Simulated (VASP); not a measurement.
# Mg3Pd5 (R-3m) in VASP: further runs, part 2 of 2

VASP 6.6.1. Earlier steps stand in the parts before.

## Step 3: Single point, r2SCAN

Contents of POSCAR:

```
Mg3Pd5
1.0
    0.0000000000      4.0514386779      4.0514386779
    4.0514386779      0.0000000000      4.0514386779
    3.8810096574      3.8810096574      0.1704290206
Mg Pd
3 5
Direct
    0.0000000000      0.0000000000      0.0000000000
    0.0000000000      0.5000000000      0.0000000000
    0.5000000000      0.5000000000      0.0000000000
    0.0000000000      0.0000000000      0.5000000000
    0.0000000000      0.5000000000      0.5000000000
    0.5000000000      0.0000000000      0.0000000000
    0.5000000000      0.0000000000      0.5000000000
    0.5000000000      0.5000000000      0.5000000000
```

Contents of INCAR.step1:

```
PREC = Accurate
ENCUT = 660
ISMEAR = 0
SIGMA = 0.05
LREAL = F
LASPH = T
NELM = 120
NBANDS = 38
GGA = PE
ALGO = Normal
EDIFF = 1E-5
LWAVE = T
LCHARG = F
GGA_COMPAT = F
```

Contents of INCAR.step2:

```
PREC = Accurate
ENCUT = 660
EDIFF = 1E-6
ISMEAR = 0
SIGMA = 0.05
LREAL = F
LASPH = T
NELM = 120
ALGO = Normal
ISIF = 2
LWAVE = F
LCHARG = F
METAGGA = R2SCAN
LMIXTAU = T
NBANDS = 38
ISTART = 1
GGA_COMPAT = F
```

Contents of KPOINTS:

```
Automatic mesh
0
Gamma
  4 4 4
```

Potentials or basis: VASP PAW PBE potentials, release 64 (Mg, Pd).

Run with:

```bash
$ cat potpaw_PBE.64/Mg/POTCAR potpaw_PBE.64/Pd/POTCAR > POTCAR
$ cp INCAR.step1 INCAR
$ mpirun -np 1 vasp_std > vasp.out
$ cp INCAR.step2 INCAR
$ mpirun -np 1 vasp_std > vasp.out
```

OUTCAR:

```text
PREC = Accurate
   ENCUT = 660
   EDIFF = 1E-6
   ISMEAR = 0
   LREAL = F
   LASPH = T
   NELM = 120
   ISIF = 2
   METAGGA = R2SCAN
   ISTART = 1

 ion  position               nearest neighbor table
   1  0.000  0.000  0.000-   5 2.75   7 2.75   5 2.75   7 2.75   4 2.75   4 2.75   2 2.86   3 2.86
                             6 2.86   3 2.86   6 2.86   2 2.86
   2  0.000  0.500  0.000-   4 2.75   8 2.75   4 2.75   8 2.75   5 2.75   5 2.75   1 2.86   1 2.86
                             6 2.86   3 2.86   6 2.86   3 2.86
   3  0.500  0.500  0.000-   5 2.75   7 2.75   7 2.75   5 2.75   8 2.75   8 2.75   1 2.86   6 2.86
                             2 2.86   1 2.86   2 2.86   6 2.86
   4  0.000  0.000  0.500-   2 2.75   6 2.75   2 2.75   6 2.75   1 2.75   1 2.75   7 2.86   5 2.86
                             8 2.86   5 2.86   7 2.86   8 2.86
   5  0.000  0.500  0.500-   1 2.75   3 2.75   1 2.75   3 2.75   2 2.75   2 2.75   8 2.86   4 2.86
                             7 2.86   4 2.86   7 2.86   8 2.86
   6  0.500  0.000  0.000-   4 2.75   8 2.75   8 2.75   4 2.75   7 2.75   7 2.75   2 2.86   3 2.86
                             1 2.86   1 2.86   2 2.86   3 2.86
   7  0.500  0.000  0.500-   1 2.75   3 2.75   3 2.75   1 2.75   6 2.75   6 2.75   8 2.86   5 2.86
                             8 2.86   4 2.86   4 2.86   5 2.86
   8  0.500  0.500  0.500-   2 2.75   6 2.75   6 2.75   2 2.75   3 2.75   3 2.75   4 2.86   7 2.86
                             7 2.86   5 2.86   4 2.86   5 2.86

  LATTYP: Found a trigonal (rhomboedric) cell.
 ALAT       =     5.4912219015
 COS(alpha) =     0.4556470865

  Lattice vectors:

 A1 = (   3.8810096574,  -0.1704290205,  -3.8810096573)
 A2 = (  -0.1704290205,   3.8810096574,  -3.8810096573)
 A3 = (   3.8810096574,   3.8810096574,   0.1704290206)

Analysis of symmetry for initial positions (statically):
=====================================================================
 Subroutine PRICEL returns:
 Original cell was already a primitive cell.

 Routine SETGRP: Setting up the symmetry group for a
 trigonal (rhombohedral) supercell.

 Subroutine GETGRP returns: Found 12 space group operations
 (whereof  4 operations were pure point group operations)
[... 146 lines left out ...]
   IVDW    =     0    specifies the selected vdW correction
   LEPSILON=     F    determine dielectric tensor
   LRPA    =     F    only Hartree local field effects (RPA)
 non-spin polarized calculation
 Gauss-broadening in eV      SIGMA  =   0.05
  energy-cutoff  :      660.00
  volume of cell :      124.61
 maximum number of plane-waves:      4804
   NGX = 25   NGY = 25   NGZ = 23

 number of electron      56.0000010 magnetization

 Free energy of the ion-electron system (eV)
  ---------------------------------------------------
  ext. energy  EPLUGINS =         0.00000000
  ---------------------------------------------------
  free energy    TOTEN  =      -131.22252832 eV

  energy without entropy =     -131.21629710  energy(sigma->0) =     -131.21941271

 E-fermi :   7.3476     XC(G=0): -12.5226

 val. band max:        7.3381431857   @ k =   0.0000   0.0000   0.0000
 cond. band min:       7.3492492971   @ k =   0.5000   0.2500   0.0000
 fundamental gap:      0.0111061114
 Fermi energy:         7.3475630078

 k-point     1 :       0.0000    0.0000    0.0000
  band No.  band energies     occupation
      1      -0.4811      2.00000
      2       2.1551      2.00000
      3       2.4057      2.00000
      4       2.4057      2.00000
      5       2.6044      2.00000
      6       2.6044      2.00000
[... 522 lines left out ...]
     37      15.5513      0.00000
     38      15.5513      0.00000

------------------------ aborting loop because EDIFF is reached ----------------------------------------

  FORCE on cell =-STRESS in cart. coord.  units (eV):
  Direction    XX          YY          ZZ          XY          YZ          ZX
  --------------------------------------------------------------------------------------
  -------------------------------------------------------------------------------------
  Total        0.0476617      0.0476617      0.0476617      0.0134154     -0.0134154     -0.0134154
  in kB        0.6128146      0.6128146      0.6128146      0.1724893     -0.1724893     -0.1724893
  external PRESSURE =       0.6128146 kB  Pullay stress =       0.0000000 kB

 VOLUME and BASIS-vectors are now :
 -----------------------------------------------------------------------------
  energy-cutoff  :      660.00
  volume of cell :      124.61
      direct lattice vectors                 reciprocal lattice vectors
     0.000000000  4.051438678  4.051438678    -0.126183536  0.120642365  0.126183536
     4.051438678  0.000000000  4.051438678     0.120642365 -0.126183536  0.126183536
     3.881009657  3.881009657  0.170429021     0.131724706  0.131724706 -0.131724706

 POSITION                                       TOTAL-FORCE (eV/Angst)
 -----------------------------------------------------------------------------------
      0.00000      0.00000      0.00000        -0.000000      0.000000     -0.000000
      2.02572      0.00000      2.02572        -0.000000      0.000000     -0.000000
      2.02572      2.02572      4.05144        -0.000000      0.000000     -0.000000
      1.94050      1.94050      0.08521         0.000000      0.000000     -0.000000
      3.96622      1.94050      2.11093        -0.000000      0.000000     -0.000000
      0.00000      2.02572      2.02572        -0.000000     -0.000000      0.000000
      1.94050      3.96622      2.11093        -0.000000      0.000000     -0.000000
      3.96622      3.96622      4.13665        -0.000000      0.000000     -0.000000
 -----------------------------------------------------------------------------------
    total drift:                                0.000000      0.000000      0.000000

  FREE ENERGIE OF THE ION-ELECTRON SYSTEM (eV)
  ---------------------------------------------------
  free  energy   TOTEN  =      -131.2225283201 eV

  energy  without entropy=     -131.2162970977  energy(sigma->0) =     -131.21941271
```

OUTCAR.step1:

```text
PREC = Accurate
   ENCUT = 660
   ISMEAR = 0
   LREAL = F
[... 774 lines left out ...]
      3.96622      1.94050      2.11093         0.000000      0.000000      0.000000
      0.00000      2.02572      2.02572         0.000000      0.000000     -0.000000
      1.94050      3.96622      2.11093         0.000000      0.000000     -0.000000
      3.96622      3.96622      4.13665         0.000000      0.000000      0.000000
 -----------------------------------------------------------------------------------
    total drift:                                0.000000      0.000000      0.000000

  FREE ENERGIE OF THE ION-ELECTRON SYSTEM (eV)
  ---------------------------------------------------
  free  energy   TOTEN  =       -34.6582081603 eV

  energy  without entropy=      -34.6515415497  energy(sigma->0) =      -34.65487485
```

OSZICAR.step1:

```text
N       E                     dE             d eps       ncg     rms          rms(c)
DAV:   1     0.371254705773E+03    0.37125E+03   -0.30720E+04   996   0.166E+03
DAV:   2    -0.226839347478E+02   -0.39394E+03   -0.37334E+03  1054   0.327E+02
DAV:   3    -0.357369063881E+02   -0.13053E+02   -0.12754E+02  1116   0.589E+01
DAV:   4    -0.358709613512E+02   -0.13405E+00   -0.13385E+00  1072   0.580E+00
DAV:   5    -0.358728118341E+02   -0.18505E-02   -0.18504E-02  1132   0.754E-01    0.119E+01
DAV:   6    -0.349826478122E+02    0.89016E+00   -0.47067E+00  1072   0.136E+01    0.509E+00
DAV:   7    -0.347347753439E+02    0.24787E+00   -0.68325E-01  1084   0.555E+00    0.329E+00
DAV:   8    -0.346773633047E+02    0.57412E-01   -0.20140E-01  1096   0.447E+00    0.137E+00
DAV:   9    -0.346591575609E+02    0.18206E-01   -0.55158E-02  1104   0.284E+00    0.402E-01
DAV:  10    -0.346585815345E+02    0.57603E-03   -0.69482E-03  1084   0.552E-01    0.167E-01
DAV:  11    -0.346582983436E+02    0.28319E-03   -0.12294E-03  1096   0.387E-01    0.891E-02
DAV:  12    -0.346582142700E+02    0.84074E-04   -0.29911E-04  1102   0.135E-01    0.211E-02
DAV:  13    -0.346582081603E+02    0.61097E-05   -0.12038E-05   640   0.218E-02
   1 F= -.34658208E+02 E0= -.34654875E+02  d E =-.666661E-02
```

Wall time 2.6 min (1 thread of Intel Xeon 6975P-C (Granite Rapids), shared host); peak memory 0.39 GiB.

What came out:

```
Free energy            : -131.2225 eV
Pressure               : 0.1 GPa
Band gap on the k mesh : zero (bands 28 and 29 overlap by 1.14 eV)
```

Caveat: the PAW data sets were made with another functional, which shifts forces and pressure a little.

## Step 4: Relaxation of cell and atoms, r2SCAN

This run uses another cell than the first one, of 17.61 Å³/atom.

Contents of POSCAR:

```
Mg3Pd5
1.0
    0.0000000000      4.1300000000      4.1300000000
    4.1300000000      0.0000000000      4.1300000000
    4.1300000000      4.1300000000      0.0000000000
Pd Mg
5 3
Direct
    0.0000000000      0.0000000000      0.0000000000
    0.0000000000      0.5000000000      0.0000000000
    0.5000000000      0.0000000000      0.0000000000
    0.5000000000      0.5000000000      0.0000000000
    0.5000000000      0.5000000000      0.5000000000
    0.0000000000      0.0000000000      0.5000000000
    0.0000000000      0.5000000000      0.5000000000
    0.5000000000      0.0000000000      0.5000000000
```

Contents of INCAR.step1:

```
PREC = Accurate
ENCUT = 660
ISMEAR = 0
SIGMA = 0.05
LREAL = False
LASPH = True
NELM = 120
GGA = PE
ALGO = Normal
EDIFF = 1E-5
LWAVE = True
LCHARG = False
GGA_COMPAT = False
IBRION = 2
ISIF = 3
EDIFFG = -0.005
NELMIN = 4
NSW = 100
```

Contents of INCAR.step2:

```
PREC = Accurate
ENCUT = 660
EDIFF = 1E-7
ISMEAR = 0
SIGMA = 0.05
LREAL = False
LASPH = True
NELM = 120
ALGO = Normal
ISIF = 3
LWAVE = False
LCHARG = False
METAGGA = R2SCAN
LMIXTAU = True
IBRION = 2
NSW = 80
EDIFFG = -0.02
ISTART = 1
GGA_COMPAT = False
NELMIN = 4
```

KPOINTS is that of step 3.

Potentials or basis: VASP PAW PBE potentials, release 64 (Pd, Mg).

Run with:

```bash
$ cat potpaw_PBE.64/Pd/POTCAR potpaw_PBE.64/Mg/POTCAR > POTCAR
$ cp INCAR.step1 INCAR
$ mpirun -np 1 vasp_std > vasp.out
$ cp INCAR.step2 INCAR
$ mpirun -np 1 vasp_std > vasp.out
```

Run time: 30 min. Hardware: 1 thread of Intel Xeon 6975P-C (Granite Rapids), shared host; peak memory 0.45 GiB.

It converged, with:

```
Free energy                           : -131.2236 eV
Relaxed volume                        : 15.58 Å³/atom
Relaxed cell                          : a = 5.730 Å, b = 5.730 Å, c = 5.493 Å, α = 58.56°, β = 58.56°, γ = 60.00°
Space group after relaxing (to 0.1 Å) : R-3m (No. 166)
Energy gained by relaxing             : 103.0 meV/atom
Ionic steps                           : 8
Pressure after relaxing               : 0.0 GPa
Band gap on the k mesh                : zero (bands 28 and 29 overlap by 1.14 eV)
```

Step by step:
```
step  energy change (eV)  largest force (eV/Å)  pressure (GPa)  volume (Å³)
   1              0.0000                0.0000          -11.28       140.89
   2             -0.6037                0.0000            9.19       117.01
   3             -0.7733                0.0000            0.89       123.70
   4             -0.8208                0.0000            0.41       124.24
   5             -0.8235                0.0000            0.32       124.38
   6             -0.8235                0.0000            0.31       124.40
   7             -0.8236                0.0000           -0.23       124.93
   8             -0.8237                0.0000            0.02       124.68
```

Final structure:
```yaml
crystal:
  lattice:
    - [0.00000, 4.05179, 4.05179]
    - [4.05179, 0.00000, 4.05179]
    - [3.88210, 3.88210, 0.16969]
  atoms:
    - { symbol: Pd, position: [0.00000, 0.00000, 0.00000] }
    - { symbol: Pd, position: [0.00000, 0.50000, 0.00000] }
    - { symbol: Pd, position: [0.50000, 0.00000, 0.00000] }
    - { symbol: Pd, position: [0.50000, 0.50000, 0.00000] }
    - { symbol: Pd, position: [0.50000, 0.50000, 0.50000] }
    - { symbol: Mg, position: [0.00000, 0.00000, 0.50000] }
    - { symbol: Mg, position: [0.00000, 0.50000, 0.50000] }
    - { symbol: Mg, position: [0.50000, 0.00000, 0.50000] }
```

Levels at points of the mesh, in eV from the Fermi level:
```csv
k point,band 24,band 25,band 26,band 27,band 28,band 29,band 30,band 31,band 32,band 33
"(0.00, 0.00, 0.00)",-0.44,-0.35,-0.35,-0.34,-0.01,-0.01,0.28,2.13,2.13,2.67
"(0.50, 0.00, 0.00)",-1.55,-1.45,-1.34,-0.11,0.58,0.77,1.23,1.99,2.49,2.49
"(0.00, 0.00, 0.50)",-1.52,-0.41,-0.41,-0.34,0.07,0.66,0.66,1.98,2.49,2.49
"(0.50, 0.50, 0.00)",-1.72,-1.58,-1.47,-1.28,-0.52,0.61,0.62,1.18,4.44,5.88
```

Caveat: the PAW data sets were made with another functional, which shifts forces and pressure a little.

## Step 5: The runs side by side

| task | potentials or basis | cell | gap on the mesh (eV) | pressure (GPa) |
| --- | --- | --- | --- | --- |
| single point | VASP PAW PBE potentials, release 64 (Pd, Mg) | a = 5.730, b = 5.730, c = 5.491 Å, angles 58.6, 58.6, 60.0°, 8 atoms | none | 0.1 |
| single point | VASP PAW PBE potentials, release 64 (Mg, Pd) | a = 5.730, b = 5.730, c = 5.491 Å, angles 58.6, 58.6, 60.0°, 8 atoms | none | 0.1 |
| relaxation of cell and atoms | VASP PAW PBE potentials, release 64 (Pd, Mg) | relaxed from a = 5.841 Å, angles 60.0°, 8 atoms | none | 0.0 |

Alike in all rows: level r2SCAN; no spin polarisation; k mesh 4 × 4 × 4; cutoff (eV) 660; smearing gaussian 0.05 eV.

Caveats: the PAW data sets were made with another functional, which shifts forces and pressure a little.

Absolute energies hang on the potentials; compare differences alone.
